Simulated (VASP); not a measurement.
All values below come from PBE GGA, VASP's PBE PAW potentials (set 64) (plane waves; VASP).

The input files of a VASP run:

### KPOINTS
```
Regular mesh
0
Gamma
4 4 1
```

### INCAR
```
! general
SYSTEM = SiC(110) slab
PREC   = Normal
ENCUT  = 450
LREAL  = Auto
LASPH  = .True.

! electronic loop
EDIFF  = 1E-6
NELM   = 100
NELMIN = 4
ALGO   = Normal

! smearing
ISMEAR = 0
SIGMA  = 0.05

! functional
GGA    = PE

! output
LWAVE  = .False.
LCHARG = .False.
LORBIT = 11
LVHAR  = .True.

! other
LDIPOL = .True.
IDIPOL = 3
DIPOL  = 0.5 0.5 0.5
```

**POSCAR**
```
SiC(110) slab
1
    5.0757650900     0.0000000000     0.0000000000
    0.0000000000     5.3539261495     0.0000000000
    0.0000000000     0.0000000000    24.3272875002
Si C
12 12
Direct
  0.0180543596   0.8840622567   0.6498842018
  0.5180543596   0.6159377433   0.6498842018
  0.9974608070   0.4159672910   0.5972980869
  0.4974608070   0.0840327090   0.5972980869
  0.0006672022   0.9155019968   0.5315098337
  0.5006672022   0.5844980032   0.5315098337
  0.0006672022   0.4155019968   0.4684901663
  0.5006672022   0.0844980032   0.4684901663
  0.9974608070   0.9159672910   0.4027019131
  0.4974608070   0.5840327090   0.4027019131
  0.0180543596   0.3840622567   0.3501157982
  0.5180543596   0.1159377433   0.3501157982
  0.3609958342   0.9133278043   0.6573869647
  0.8609958342   0.5866721957   0.6573869647
  0.3713490474   0.4135306364   0.5960588903
  0.8713490474   0.0864693636   0.5960588903
  0.3764727495   0.9183732427   0.5318231627
  0.8764727495   0.5816267573   0.5318231627
  0.3764727495   0.4183732427   0.4681768373
  0.8764727495   0.0816267573   0.4681768373
  0.3713490474   0.9135306364   0.4039411097
  0.8713490474   0.5864693636   0.4039411097
  0.3609958342   0.4133278043   0.3426130353
  0.8609958342   0.0866721957   0.3426130353
```

POTCAR, in this order: Si C (PBE.64 set). Program: vasp_std. Read from the step before: WAVECAR.

Output of the run:

**OSZICAR**
```
       N       E                     dE             d eps       ncg     rms          rms(c)
DAV:   1    -0.171936902245E+03   -0.17194E+03   -0.79896E-06  1248   0.100E-02    0.241E-03
DAV:   2    -0.171936901788E+03    0.45648E-06   -0.18897E-06   884   0.535E-03    0.132E-03
DAV:   3    -0.171936901647E+03    0.14161E-06   -0.55680E-07   706   0.283E-03    0.713E-04
DAV:   4    -0.171936901659E+03   -0.12986E-07   -0.13558E-07   680   0.146E-03
   1 F= -.17193690E+03 E0= -.17193690E+03  d E =-.253844E-15
```

**OUTCAR**
```
------------------------ aborting loop because EDIFF is reached ----------------------------------------
  FORCE on cell =-STRESS in cart. coord.  units (eV):
  Direction    XX          YY          ZZ          XY          YZ          ZX
  --------------------------------------------------------------------------------------
  Total        4.3616778      5.8730077     -0.5085266      0.0000000      0.0000000      0.0000000
  in kB       10.5705256     14.2332335     -1.2324143      0.0000000      0.0000000      0.0000000
  external PRESSURE =       7.8571150 kB  Pullay stress =       0.0000000 kB
  volume of cell :      661.10
      direct lattice vectors                 reciprocal lattice vectors
     5.075765090  0.000000000  0.000000000     0.197014634  0.000000000  0.000000000
     0.000000000  5.353926150  0.000000000     0.000000000  0.186778818  0.000000000
     0.000000000  0.000000000 24.327287500     0.000000000  0.000000000  0.041106104
 POSITION                                       TOTAL-FORCE (eV/Angst)
 -----------------------------------------------------------------------------------
      0.09164      4.73320     15.80992        -0.005687      0.008743     -0.006604
      2.62952      3.29769     15.80992        -0.005687     -0.008743     -0.006604
      5.06288      2.22706     14.53064        -0.005995     -0.002533      0.003891
      2.52499      0.44990     14.53064        -0.005995      0.002533      0.003891
      0.00339      4.90153     12.93019         0.006800      0.022474     -0.009575
      2.54127      3.12936     12.93019         0.006800     -0.022474     -0.009575
      0.00339      2.22457     11.39709         0.006800      0.022474      0.009575
      2.54127      0.45240     11.39709         0.006800     -0.022474      0.009575
      5.06288      4.90402      9.79665        -0.005995     -0.002533     -0.003891
      2.52499      3.12687      9.79665        -0.005995      0.002533     -0.003891
      0.09164      2.05624      8.51737        -0.005687      0.008743      0.006604
      2.62952      0.62072      8.51737        -0.005687     -0.008743      0.006604
      1.83233      4.88989     15.99244         0.004233     -0.013509     -0.000845
      4.37021      3.14100     15.99244         0.004233      0.013509     -0.000845
      1.88488      2.21401     14.50050        -0.003982     -0.004346     -0.006150
      4.42276      0.46295     14.50050        -0.003982      0.004346     -0.006150
      1.91089      4.91690     12.93781         0.004632     -0.011381     -0.002614
      4.44877      3.11399     12.93781         0.004632      0.011381     -0.002614
      1.91089      2.23994     11.38947         0.004632     -0.011381      0.002614
      4.44877      0.43702     11.38947         0.004632      0.011381      0.002614
      1.88488      4.89098      9.82679        -0.003982     -0.004346      0.006150
      4.42276      3.13991      9.82679        -0.003982      0.004346      0.006150
      1.83233      2.21293      8.33485         0.004233     -0.013509      0.000845
      4.37021      0.46404      8.33485         0.004233      0.013509      0.000845
 -----------------------------------------------------------------------------------
    total drift:                               -0.057426      0.000000      0.000001
  FREE ENERGIE OF THE ION-ELECTRON SYSTEM (eV)
  ---------------------------------------------------
  free  energy   TOTEN  =      -171.9369016595 eV

  energy  without entropy=     -171.9369016595  energy(sigma->0) =     -171.93690166

 total charge

# of ion       s       p       d       tot
------------------------------------------
    1        0.751   0.960   0.000   1.712
    2        0.751   0.960   0.000   1.712
    3        0.707   0.953   0.000   1.660
    4        0.707   0.953   0.000   1.660
    5        0.709   0.947   0.000   1.656
    6        0.709   0.947   0.000   1.656
    7        0.709   0.947   0.000   1.656
    8        0.709   0.947   0.000   1.656
    9        0.707   0.953   0.000   1.660
   10        0.707   0.953   0.000   1.660
   11        0.751   0.960   0.000   1.712
   12        0.751   0.960   0.000   1.712
   13        0.862   1.655   0.000   2.517
   14        0.862   1.655   0.000   2.517
   15        0.846   1.690   0.000   2.536
   16        0.846   1.690   0.000   2.536
   17        0.840   1.684   0.000   2.523
   18        0.840   1.684   0.000   2.523
   19        0.840   1.684   0.000   2.523
   20        0.840   1.684   0.000   2.523
   21        0.846   1.690   0.000   2.536
   22        0.846   1.690   0.000   2.536
   23        0.862   1.655   0.000   2.517
   24        0.862   1.655   0.000   2.517
--------------------------------------------------
tot         18.857  31.557   0.000  50.414
```
(Selected blocks of OUTCAR.)

OUTCAR:
```
 val. band max:       -0.3441119542   @ k =   0.0000   0.0000   0.0000

 cond. band min:       1.3053299873   @ k =   0.2500   0.5000   0.0000


 Fermi energy:        -0.0722244557

 k-point     1 :       0.0000    0.0000    0.0000
  band No.  band energies     occupation
      1     -15.7088      2.00000
      2     -15.0054      2.00000
      3     -13.6202      2.00000
      4     -12.4176      2.00000
      5     -12.2234      2.00000
      6     -12.0732      2.00000
      7     -11.7585      2.00000
      8     -11.6270      2.00000
      9     -11.3157      2.00000
     10     -11.1687      2.00000
     11     -10.7439      2.00000
     12     -10.6830      2.00000
     13      -8.9350      2.00000
     14      -8.3965      2.00000
     15      -7.9439      2.00000
     16      -7.5146      2.00000
     17      -7.1594      2.00000
     18      -6.9158      2.00000
     19      -6.6322      2.00000
     20      -6.5081      2.00000
     21      -6.4023      2.00000
     22      -6.3430      2.00000
     23      -5.7055      2.00000
     24      -5.5366      2.00000
     25      -5.4538      2.00000
     26      -5.3185      2.00000
     27      -5.0298      2.00000
     28      -4.4790      2.00000
     29      -4.4720      2.00000
     30      -4.3870      2.00000
     31      -3.8908      2.00000
     32      -3.7360      2.00000
     33      -3.6760      2.00000
     34      -3.5789      2.00000
     35      -3.5107      2.00000
     36      -3.4118      2.00000
     37      -2.9535      2.00000
     38      -2.3408      2.00000
     39      -2.1001      2.00000
     40      -2.0234      2.00000
     41      -1.8569      2.00000
     42      -1.6738      2.00000
     43      -1.2477      2.00000
     44      -1.0045      2.00000
     45      -0.8709      2.00000
     46      -0.8436      2.00000
     47      -0.6115      2.00000
     48      -0.3441      2.00000
     49       1.5327      0.00000
     50       1.6486      0.00000
     51       2.5612      0.00000
...
```

At this cut-off the stress carries a Pulay error, which pulls relaxed volumes low.

The cell is a thin slab with vacuum, built from SiC (wurtzite, the rare 2H polytype): (110) face.
